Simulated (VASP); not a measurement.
All values below come from HSE06 screened hybrid, VASP's PBE PAW potentials (set 64) (plane waves; VASP).

The input files of a VASP run:

**INCAR**
```
AEXX=0.25
ALGO=Normal
EDIFF=1E-6
ENCUT=300
GGA=PE
HFSCREEN=0.2
ISIF=2
ISMEAR=0
ISYM=3
LASPH=T
LCHARG=F
LHFCALC=T
LREAL=F
LWAVE=F
NELM=100
PREC=Accurate
PRECFOCK=Fast
SIGMA=0.01
SYSTEM=MgS
```

POSCAR:
```
MgS
1
    0.0000000000     2.6294020000     2.6294020000
    2.6294020000     0.0000000000     2.6294020000
    2.6294020000     2.6294020000     0.0000000000
Mg S
1 1
Direct
  0.0000000000   0.0000000000   0.0000000000
  0.5000000000   0.5000000000   0.5000000000
```

File KPOINTS:
```
Automatic mesh
0
Gamma
5 5 5
0 0 0
```

POTCAR, in this order: Mg S (PBE.64 set). Program: vasp_std.

What VASP printed:

### OSZICAR
```
       N       E                     dE             d eps       ncg     rms          rms(c)
DAV:   1    -0.239083133148E+03   -0.23908E+03   -0.29813E+03   160   0.519E+02
DAV:   2    -0.264762437510E+03   -0.25679E+02   -0.24204E+02   232   0.946E+01
DAV:   3    -0.265420662952E+03   -0.65823E+00   -0.65823E+00   176   0.219E+01
DAV:   4    -0.265423940108E+03   -0.32772E-02   -0.32771E-02   264   0.168E+00
DAV:   5    -0.104349625203E+02    0.25499E+03   -0.17836E+00   176   0.111E+01    0.460E+00
DAV:   6    -0.991465126953E+01    0.52031E+00   -0.14254E+00   160   0.632E+00    0.400E+00
DAV:   7    -0.989237121663E+01    0.22280E-01   -0.35631E-01   168   0.318E+00    0.370E+00
DAV:   8    -0.989062459733E+01    0.17466E-02   -0.25344E-02   192   0.907E-01    0.230E+00
DAV:   9    -0.988705286358E+01    0.35717E-02   -0.14878E-03   200   0.334E-01    0.124E+00
DAV:  10    -0.988560944658E+01    0.14434E-02   -0.83486E-04   208   0.242E-01    0.596E-01
DAV:  11    -0.988513444684E+01    0.47500E-03   -0.27763E-04   200   0.143E-01    0.275E-01
DAV:  12    -0.988496322948E+01    0.17122E-03   -0.84698E-05   216   0.835E-02    0.127E-01
DAV:  13    -0.988490095515E+01    0.62274E-04   -0.33541E-05   216   0.512E-02    0.613E-02
DAV:  14    -0.988487848391E+01    0.22471E-04   -0.13928E-05   208   0.325E-02    0.325E-02
DAV:  15    -0.988487054680E+01    0.79371E-05   -0.53613E-06   232   0.202E-02    0.208E-02
DAV:  16    -0.988486776006E+01    0.27867E-05   -0.20315E-06   200   0.127E-02    0.152E-02
DAV:  17    -0.988486670479E+01    0.10553E-05   -0.77357E-07   128   0.803E-03    0.114E-02
DAV:  18    -0.988486633501E+01    0.36978E-06   -0.34203E-07   104   0.572E-03
   1 F= -.98848663E+01 E0= -.98848663E+01  d E =-.384355E-26
```

File OUTCAR:
```
------------------------ aborting loop because EDIFF is reached ----------------------------------------
  FORCE on cell =-STRESS in cart. coord.  units (eV):
  Direction    XX          YY          ZZ          XY          YZ          ZX
  --------------------------------------------------------------------------------------
  Total       -0.7098174     -0.7098174     -0.7098174     -0.0000000      0.0000000     -0.0000000
  in kB      -31.2792462    -31.2792462    -31.2792462     -0.0000000      0.0000000     -0.0000000
  external PRESSURE =     -31.2792462 kB  Pullay stress =       0.0000000 kB
  volume of cell :       36.36
      direct lattice vectors                 reciprocal lattice vectors
     0.000000000  2.629402000  2.629402000    -0.190157306  0.190157306  0.190157306
     2.629402000  0.000000000  2.629402000     0.190157306 -0.190157306  0.190157306
     2.629402000  2.629402000  0.000000000     0.190157306  0.190157306 -0.190157306
 POSITION                                       TOTAL-FORCE (eV/Angst)
 -----------------------------------------------------------------------------------
      0.00000      0.00000      0.00000         0.000000      0.000000      0.000000
      2.62940      2.62940      2.62940        -0.000000      0.000000     -0.000000
 -----------------------------------------------------------------------------------
    total drift:                               -0.000864     -0.000587      0.001219
  FREE ENERGIE OF THE ION-ELECTRON SYSTEM (eV)
  ---------------------------------------------------
  free  energy   TOTEN  =        -9.8848663350 eV

  energy  without entropy=       -9.8848663350  energy(sigma->0) =       -9.88486634

  exchange ACFDT corr.  =         0.00000000  see jH, gK, PRB 81, 115126
```
(Selected blocks of OUTCAR.)

The structure comes from a computed database's MgS entry; how it stands against other phases isn't given here. The cell was not relaxed at this level. The run is one of a series of settings (KPOINTS 5×5×5 Γ-centred mesh against the base run), some of them coarse on purpose.
